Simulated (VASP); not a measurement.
# Ca3SnH2 (P6/mmm) in VASP: notebook

Runs on Ca3SnH2. Level: PBE. Tasks: single point, relaxation of cell and atoms.

Program: VASP 6.6.1. These are calculated values, not measurements. Logs are shortened: lines on timing, memory, paths and dates and some standing lists are left out, and cuts for length are marked.

## Step 1: Starting point

It takes space group P6/mmm (No. 191, hexagonal). Conventional cell: a = 6.479 Å, b = 6.479 Å, c = 3.315 Å, α = 90.00°, β = 90.00°, γ = 120.00°. Around Ca (site symmetry mmm) lie 4 H at 2.50 Å. Around Sn (site symmetry 6/mmm) lie 2 Sn at 3.31 Å and 12 Ca at 3.64 Å and 6 H at 3.74 Å. Around H (site symmetry -6m2) lie 6 Ca at 2.50 Å.

The cell was built by a generator and needn't be a form met in nature.

## Step 2: Single point, PBE

The input, INCAR:

```
SYSTEM = Ca3SnH2
PREC     = Accurate       ! precision mode
ENCUT    = 520            ! plane-wave cutoff, eV
EDIFF    = 1E-7           ! SCF threshold, eV
ISMEAR   = 0              ! smearing method
SIGMA    = 0.1            ! smearing width, eV
LREAL    = .False.        ! projectors in reciprocal space
LASPH    = .True.         ! aspherical terms in the spheres
NELM     = 100            ! most SCF steps
ALGO     = Normal         ! electronic algorithm
ISIF     = 2              ! what is computed and relaxed
LWAVE    = .False.        ! write WAVECAR
LCHARG   = .False.        ! write CHGCAR
GGA      = PE             ! functional
NBANDS   = 32             ! bands
```

The input, KPOINTS:

```
regular mesh
0
Gamma
  6 6 12
  0 0 0
```

The input, POSCAR:

```
Ca3SnH2
1.0
    6.4794629405      0.0000000000      0.0000000000
   -3.2397314702      5.6113795093      0.0000000000
    0.0000000000      0.0000000000      3.3147897589
Ca Sn H
3 1 2
Direct
    0.5000000000      0.0000000000      0.5000000000
    0.5000000000      0.5000000000      0.5000000000
    0.0000000000      0.5000000000      0.5000000000
    0.0000000000      0.0000000000      0.0000000000
    0.3333333333      0.6666666667      0.0000000000
    0.6666666667      0.3333333333      0.0000000000
```

Potentials or basis: VASP PAW PBE potentials, release 64 (Ca_sv, Sn_d, H).

On the command line:

```bash
> cat potpaw_PBE.64/Ca_sv/POTCAR potpaw_PBE.64/Sn_d/POTCAR potpaw_PBE.64/H/POTCAR > POTCAR
> mpirun -np 1 vasp_std > vasp.out
```

OUTCAR:

```text
SYSTEM = Ca3SnH2
   PREC = Accurate
   ENCUT = 520
   EDIFF = 1E-7
   ISMEAR = 0
   LREAL = .False.
   LASPH = .True.
   NELM = 100
   ISIF = 2
   GGA = PE

 ion  position               nearest neighbor table
   1  0.500  0.000  0.500-
   2  0.500  0.500  0.500-
   3  0.000  0.500  0.500-
   4  0.000  0.000  0.000-
   5  0.333  0.667  0.000-
   6  0.667  0.333  0.000-

  LATTYP: Found a hexagonal cell.
 ALAT       =     6.4794629405
 C/A-ratio  =     0.5115840293

  Lattice vectors:

 A1 = (   6.4794629405,   0.0000000000,   0.0000000000)
 A2 = (  -3.2397314702,   5.6113795093,   0.0000000000)
 A3 = (   0.0000000000,   0.0000000000,   3.3147897589)

Analysis of symmetry for initial positions (statically):
=====================================================================
 Subroutine PRICEL returns:
 Original cell was already a primitive cell.

 Routine SETGRP: Setting up the symmetry group for a
 hexagonal supercell.

 Subroutine GETGRP returns: Found 24 space group operations
 (whereof 24 operations were pure point group operations)
 out of a pool of 24 trial point group operations.

The static configuration has the point symmetry D_6h.

Analysis of symmetry for dynamics (positions and initial velocities):
=====================================================================
 Subroutine PRICEL returns:
 Original cell was already a primitive cell.

 Routine SETGRP: Setting up the symmetry group for a
 hexagonal supercell.

 Subroutine GETGRP returns: Found 24 space group operations
 (whereof 24 operations were pure point group operations)
 out of a pool of 24 trial point group operations.

The dynamic configuration has the point symmetry D_6h.

 Subroutine INISYM returns: Found 24 space group operations
 (whereof 24 operations are pure point group operations),
 and found     1 'primitive' translations

----------------------------------------------------------------------------------------

                                     Primitive cell

  volume of cell :     120.5215

  direct lattice vectors                    reciprocal lattice vectors
     6.479462941  0.000000000  0.000000000     0.154333779  0.089104649  0.000000000
    -3.239731470  5.611379509  0.000000000     0.000000000  0.178209297  0.000000000
[... 93 lines left out ...]
   EDIFF  = 0.1E-06   stopping-criterion for ELM
   LREAL  =      F    real-space projection
   EDIFFG = 0.1E-05   stopping-criterion for IOM
   NSW    =      0    number of steps for IOM
   IBRION =     -1    ionic relax: 0-MD 1-quasi-New 2-CG
   NFREE  =      0    steps in history (QN), initial steepest desc. (CG)
   ISIF   =      2    stress and relaxation
   ISYM   =      2    0-nonsym 1-usesym 2-fastsym
   POTIM  = 0.5000    time-step for ionic-motion
   TEBEG  =    0.0;   TEEND  =   0.0 temperature during run
   PSTRESS=    0.0 pullay stress
   NELECT =      46.0000    total number of electrons
   NUPDOWN=      -1.0000    fix difference up-down
   EMIN   =  10.00;   EMAX   =-10.00  energy-range for DOS
   EFERMI =   0.00;   METHOD = LEGACY
   ISMEAR =     0;   SIGMA  =   0.10  broadening in eV -4-tet -1-fermi 0-gaus
   EFERMI_NEDOS =   21; number of points for ismear=-14 and -15
   IALGO  =     38    algorithm
   IMIX   =      4    mixing-type and parameters
     AMIX     =   0.40;   BMIX     =  1.00
     AMIX_MAG =   1.60;   BMIX_MAG =  1.00
  volume/ion in A,a.u.               =      20.09       135.55
  Fermi-wavevector in a.u.,A,eV,Ry     =   1.187515  2.244079 19.186836  1.410193
  Thomas-Fermi vector in A             =   2.323665
   LORBIT       =      0    0 simple, 1 ext, 2 COOP (PROOUT), +10 PAW based schemes
   GGA     = PE    functional components
   LHFCALC =     F    Hartree Fock is set to
   AEXX    =    0.0000 exact exchange contribution
   IVDW    =     0    specifies the selected vdW correction
   LEPSILON=     F    determine dielectric tensor
   LRPA    =     F    only Hartree local field effects (RPA)
 non-spin polarized calculation
 Gauss-broadening in eV      SIGMA  =   0.10
  energy-cutoff  :      520.00
  volume of cell :      120.52
 maximum number of plane-waves:      3274
   NGX = 25   NGY = 25   NGZ = 13

 number of electron      45.9999997 magnetization

 Free energy of the ion-electron system (eV)
  ---------------------------------------------------
  ext. energy  EPLUGINS =         0.00000000
  ---------------------------------------------------
  free energy    TOTEN  =       -18.13072421 eV

  energy without entropy =      -18.11478553  energy(sigma->0) =      -18.12275487

 E-fermi :   4.8700     XC(G=0):  -9.3353

 val. band max:        4.8594319110   @ k =   0.0000   0.0000   0.3333
 cond. band min:       4.8774693017   @ k =   0.3333   0.1667   0.5000
 fundamental gap:      0.0180373907
 Fermi energy:         4.8699887727

 k-point     1 :       0.0000    0.0000    0.0000
  band No.  band energies     occupation
      1     -37.0880      2.00000
      2     -37.0133      2.00000
      3     -37.0133      2.00000
      4     -18.5215      2.00000
      5     -18.2080      2.00000
      6     -18.2080      2.00000
[... 829 lines left out ...]
     31       7.5887      0.00000
     32       7.7376      0.00000

 [... further k-points ...]

------------------------ aborting loop because EDIFF is reached ----------------------------------------

  FORCE on cell =-STRESS in cart. coord.  units (eV):
  Direction    XX          YY          ZZ          XY          YZ          ZX
  --------------------------------------------------------------------------------------
  -------------------------------------------------------------------------------------
  Total        0.0355653      0.0355653      0.0367947      0.0000000      0.0000000      0.0000000
  in kB        0.4727946      0.4727946      0.4891376      0.0000000      0.0000000      0.0000000
  external PRESSURE =       0.4782423 kB  Pullay stress =       0.0000000 kB

 VOLUME and BASIS-vectors are now :
 -----------------------------------------------------------------------------
  energy-cutoff  :      520.00
  volume of cell :      120.52
      direct lattice vectors                 reciprocal lattice vectors
     6.479462941  0.000000000  0.000000000     0.154333779  0.089104649  0.000000000
    -3.239731470  5.611379509  0.000000000     0.000000000  0.178209297  0.000000000
     0.000000000  0.000000000  3.314789759     0.000000000  0.000000000  0.301678258

 POSITION                                       TOTAL-FORCE (eV/Angst)
 -----------------------------------------------------------------------------------
      3.23973      0.00000      1.65739         0.000000      0.000000      0.000000
      1.61987      2.80569      1.65739         0.000000      0.000000      0.000000
     -1.61987      2.80569      1.65739         0.000000      0.000000      0.000000
      0.00000      0.00000      0.00000         0.000000      0.000000      0.000000
     -0.00000      3.74092      0.00000        -0.000000      0.000000     -0.000000
      3.23973      1.87046      0.00000         0.000000      0.000000      0.000000
 -----------------------------------------------------------------------------------
    total drift:                                0.000000      0.000000     -0.000000

  FREE ENERGIE OF THE ION-ELECTRON SYSTEM (eV)
  ---------------------------------------------------
  free  energy   TOTEN  =       -18.1307242142 eV

  energy  without entropy=      -18.1147855273  energy(sigma->0) =      -18.12275487
```

Wall time 2 min (1 thread of Intel Xeon 6975P-C (Granite Rapids), shared host); peak memory 0.35 GiB.

What came out:

```
Free energy            : -18.1307 eV
Pressure               : 0.0 GPa
Band gap on the k mesh : none (metal or under the smearing width)
```

## Step 3: Relaxation of cell and atoms, PBE

The input, INCAR:

```
PREC     = Accurate       # precision mode
ENCUT    = 600            # plane-wave cutoff, eV
EDIFF    = 1E-6           # SCF threshold, eV
ISMEAR   = 0              # smearing method
SIGMA    = 0.1            # smearing width, eV
LREAL    = False          # projectors in reciprocal space
LASPH    = True           # aspherical terms in the spheres
NELM     = 100            # most SCF steps
ALGO     = Normal         # electronic algorithm
ISIF     = 3              # what is computed and relaxed
LWAVE    = False          # write WAVECAR
LCHARG   = False          # write CHGCAR
GGA      = PE             # functional
IBRION   = 2              # ionic algorithm
NSW      = 100            # ionic steps
EDIFFG   = -0.01          # ionic threshold
```

The input, KPOINTS:

```
Automatic mesh
0
Gamma
  6 6 12
```

POSCAR, as its differences from that of step 2:

```diff
@@ -2,5 +2,5 @@
 1.0
-    6.4794629405      0.0000000000      0.0000000000
-   -3.2397314702      5.6113795093      0.0000000000
-    0.0000000000      0.0000000000      3.3147897589
+    6.4937591516      0.0000000000      0.0000000000
+   -3.2468795758      5.6237603914      0.0000000000
+    0.0000000000      0.0000000000      3.2985960697
 Ca Sn H
```

Potentials or basis: VASP PAW PBE potentials, release 64 (Ca_sv, Sn_d, H).

On the command line:

```bash
> cat potpaw_PBE.64/Ca_sv/POTCAR potpaw_PBE.64/Sn_d/POTCAR potpaw_PBE.64/H/POTCAR > POTCAR
> mpirun -np 1 vasp_std > vasp.out
```

Run time: 4.5 min. Hardware: 1 thread of Intel Xeon 6975P-C (Granite Rapids), shared host; peak memory 0.41 GiB.

Results (log left out):

```
Free energy                            : -18.1319 eV
Relaxed volume                         : 20.15 Å³/atom
Relaxed cell                           : a = 6.487 Å, b = 6.487 Å, c = 3.318 Å, α = 90.00°, β = 90.00°, γ = 120.00°
Space group after relaxing (to 0.05 Å) : P6/mmm (No. 191)
Energy gained by relaxing              : 0.2 meV/atom
Ionic steps                            : 3
Pressure after relaxing                : 0.0 GPa
Band gap on the k mesh                 : none (metal or under the smearing width)
```

The path:
| step | energy change (eV) | largest force (eV/Å) | pressure (GPa) | volume (Å³) |
| --- | --- | --- | --- | --- |
| 1 | 0.0000 | 0.0000 | 0.12 | 120.46 |
| 2 | -0.0010 | 0.0000 | 0.04 | 120.72 |
| 3 | -0.0012 | 0.0000 | -0.02 | 120.93 |

Final structure:
```xyz
6
Lattice="6.4872 0.0000 0.0000 -3.2436 5.6181 0.0000 0.0000 0.0000 3.3180" Properties=species:S:1:pos:R:3 pbc="T T T"
Ca    3.2436    0.0000    1.6590
Ca    1.6218    2.8091    1.6590
Ca   -1.6218    2.8091    1.6590
Sn    0.0000    0.0000    0.0000
H     0.0000    3.7454    0.0000
H     3.2436    1.8727    0.0000
```

Levels at points of the mesh, in eV from the Fermi level:
```csv
k point,band 20,band 21,band 22,band 23,band 24,band 25,band 26,band 27
"(0.00, 0.00, 0.00)",-4.59,-2.03,-2.03,-0.98,-0.98,0.26,1.14,1.14
"(0.50, 0.00, 0.00)",-5.32,-2.76,-2.22,0.59,0.71,0.76,0.94,1.02
"(0.00, 0.00, 0.50)",-3.83,-3.45,-1.53,-1.53,-1.08,0.97,0.97,2.89
"(0.50, 0.00, 0.50)",-4.86,-2.94,-1.16,-0.71,0.55,0.94,1.09,1.18
```

## Step 4: Single point, PBE

The input, INCAR:

```
ALGO = Normal
EDIFF = 1E-6
ENCUT = 520
GGA = PE
ISIF = 2
ISMEAR = 0
LASPH = T
LCHARG = F
LREAL = F
LWAVE = F
NBANDS = 32
NELM = 100
PREC = Accurate
SIGMA = 0.1
```

The input, KPOINTS:

```
k-points
0
Gamma
  6 6 10
```

POSCAR is that of step 3.

Potentials or basis: VASP PAW PBE potentials, release 64 (Ca_sv, Sn_d, H).

On the command line:

```bash
> cat potpaw_PBE.64/Ca_sv/POTCAR potpaw_PBE.64/Sn_d/POTCAR potpaw_PBE.64/H/POTCAR > POTCAR
> mpirun -np 1 vasp_std > vasp.out
```

OUTCAR:

```text
EDIFF = 1E-6
   ENCUT = 520
   GGA = PE
   ISIF = 2
   ISMEAR = 0
   LASPH = T
   LREAL = F
   NELM = 100
   PREC = Accurate

 ion  position               nearest neighbor table
   1  0.500  0.000  0.500-
   2  0.500  0.500  0.500-
   3  0.000  0.500  0.500-
   4  0.000  0.000  0.000-
   5  0.333  0.667  0.000-
   6  0.667  0.333  0.000-

  LATTYP: Found a hexagonal cell.
 ALAT       =     6.4937591516
 C/A-ratio  =     0.5079640302

  Lattice vectors:

 A1 = (   6.4937591516,   0.0000000000,   0.0000000000)
 A2 = (  -3.2468795758,   5.6237603914,   0.0000000000)
 A3 = (   0.0000000000,   0.0000000000,   3.2985960697)

Analysis of symmetry for initial positions (statically):
=====================================================================
 Subroutine PRICEL returns:
[... 172 lines left out ...]
  ---------------------------------------------------
  ext. energy  EPLUGINS =         0.00000000
  ---------------------------------------------------
  free energy    TOTEN  =       -18.16757217 eV

  energy without entropy =      -18.15684296  energy(sigma->0) =      -18.16220756

 E-fermi :   4.9172     XC(G=0):  -9.3384

 val. band max:        4.9004091275   @ k =   0.5000   0.0000   0.4000
 cond. band min:       4.9248539777   @ k =   0.1667   0.1667   0.1000
 fundamental gap:      0.0244448501
 Fermi energy:         4.9172343220

 k-point     1 :       0.0000    0.0000    0.0000
  band No.  band energies     occupation
      1     -37.0954      2.00000
      2     -37.0226      2.00000
      3     -37.0226      2.00000
      4     -18.5225      2.00000
      5     -18.2093      2.00000
      6     -18.2093      2.00000
[... 829 lines left out ...]
     31       7.4766      0.00000
     32       7.7197      0.00000

 [... further k-points ...]
[... 5 lines left out ...]
  --------------------------------------------------------------------------------------
  -------------------------------------------------------------------------------------
  Total        0.0406660      0.0406660      0.0078842      0.0000000     -0.0000000     -0.0000000
  in kB        0.5408659      0.5408659      0.1048621      0.0000000     -0.0000000     -0.0000000
  external PRESSURE =       0.3955313 kB  Pullay stress =       0.0000000 kB

 VOLUME and BASIS-vectors are now :
 -----------------------------------------------------------------------------
  energy-cutoff  :      520.00
  volume of cell :      120.46
      direct lattice vectors                 reciprocal lattice vectors
     6.493759152  0.000000000  0.000000000     0.153994008  0.088908482  0.000000000
    -3.246879576  5.623760391  0.000000000     0.000000000  0.177816964  0.000000000
     0.000000000  0.000000000  3.298596070     0.000000000  0.000000000  0.303159277

 POSITION                                       TOTAL-FORCE (eV/Angst)
 -----------------------------------------------------------------------------------
      3.24688      0.00000      1.64930         0.000000      0.000000     -0.000000
      1.62344      2.81188      1.64930         0.000000      0.000000     -0.000000
     -1.62344      2.81188      1.64930         0.000000      0.000000     -0.000000
      0.00000      0.00000      0.00000         0.000000      0.000000     -0.000000
     -0.00000      3.74917      0.00000        -0.000000      0.000000     -0.000000
      3.24688      1.87459      0.00000         0.000000      0.000000      0.000000
 -----------------------------------------------------------------------------------
    total drift:                                0.000000      0.000000     -0.000000

  FREE ENERGIE OF THE ION-ELECTRON SYSTEM (eV)
  ---------------------------------------------------
  free  energy   TOTEN  =       -18.1675721667 eV

  energy  without entropy=      -18.1568429598  energy(sigma->0) =      -18.16220756
```

OSZICAR:

```text
N       E                     dE             d eps       ncg     rms          rms(c)
DAV:   1     0.483969198514E+03    0.48397E+03   -0.22263E+04  2704   0.160E+03
DAV:   2     0.239632749067E+02   -0.46001E+03   -0.44772E+03  2744   0.478E+02
DAV:   3    -0.151356109706E+02   -0.39099E+02   -0.38014E+02  3888   0.129E+02
DAV:   4    -0.186411771074E+02   -0.35056E+01   -0.34375E+01  4168   0.311E+01
DAV:   5    -0.188090698982E+02   -0.16789E+00   -0.16777E+00  4512   0.608E+00    0.648E+00
DAV:   6    -0.182914349891E+02    0.51763E+00   -0.74495E-01  3472   0.389E+00    0.366E+00
DAV:   7    -0.181625494612E+02    0.12889E+00   -0.64893E-01  3392   0.304E+00    0.740E-01
DAV:   8    -0.181661069067E+02   -0.35574E-02   -0.67353E-02  4256   0.901E-01    0.217E-01
DAV:   9    -0.181672019520E+02   -0.10950E-02   -0.41061E-03  3504   0.295E-01    0.898E-02
DAV:  10    -0.181675730953E+02   -0.37114E-03   -0.53872E-04  3664   0.127E-01    0.245E-02
DAV:  11    -0.181675720658E+02    0.10295E-05   -0.48573E-05  4064   0.326E-02    0.127E-02
DAV:  12    -0.181675721667E+02   -0.10092E-06   -0.27557E-06  2944   0.829E-03
   1 F= -.18167572E+02 E0= -.18162208E+02  d E =-.107292E-01
```

Run time: 84 s. Hardware: 1 thread of Intel Xeon 6975P-C (Granite Rapids), shared host; peak memory 0.33 GiB.

What came out:

| Property | Result |
| --- | --- |
| Free energy | -18.1676 eV |
| Pressure | 0.0 GPa |
| Band gap on the k mesh | none (metal or under the smearing width) |

Levels at points of the mesh, in eV from the Fermi level:
| k point | band 20 | band 21 | band 22 | band 23 | band 24 | band 25 | band 26 | band 27 |
| --- | --- | --- | --- | --- | --- | --- | --- | --- |
| (0.00, 0.00, 0.00) | -4.66 | -2.09 | -2.09 | -1.04 | -1.04 | 0.21 | 1.07 | 1.07 |
| (0.50, 0.00, 0.00) | -5.40 | -2.81 | -2.29 | 0.51 | 0.65 | 0.68 | 0.88 | 0.96 |
| (0.00, 0.00, 0.50) | -3.87 | -3.50 | -1.57 | -1.57 | -1.12 | 0.94 | 0.94 | 2.81 |
| (0.50, 0.00, 0.50) | -4.92 | -2.99 | -1.19 | -0.74 | 0.52 | 0.90 | 1.06 | 1.11 |

## Step 5: Summary

| task | cell | k mesh | cutoff (eV) | gap on the mesh (eV) | pressure (GPa) |
| --- | --- | --- | --- | --- | --- |
| single point | P6/mmm, 20.09 Å³/atom | 6 × 6 × 12 | 520 | none | 0.0 |
| relaxation of cell and atoms | relaxed | 6 × 6 × 12 | 600 | none | 0.0 |
| single point | P6/mmm, 20.08 Å³/atom | 6 × 6 × 10 | 520 | none | 0.0 |

Alike in all rows: level PBE; potentials or basis VASP PAW PBE potentials, release 64 (Ca_sv, Sn_d, H); no spin polarisation; smearing gaussian 0.1 eV.

Absolute energies hang on the potentials; compare differences alone.
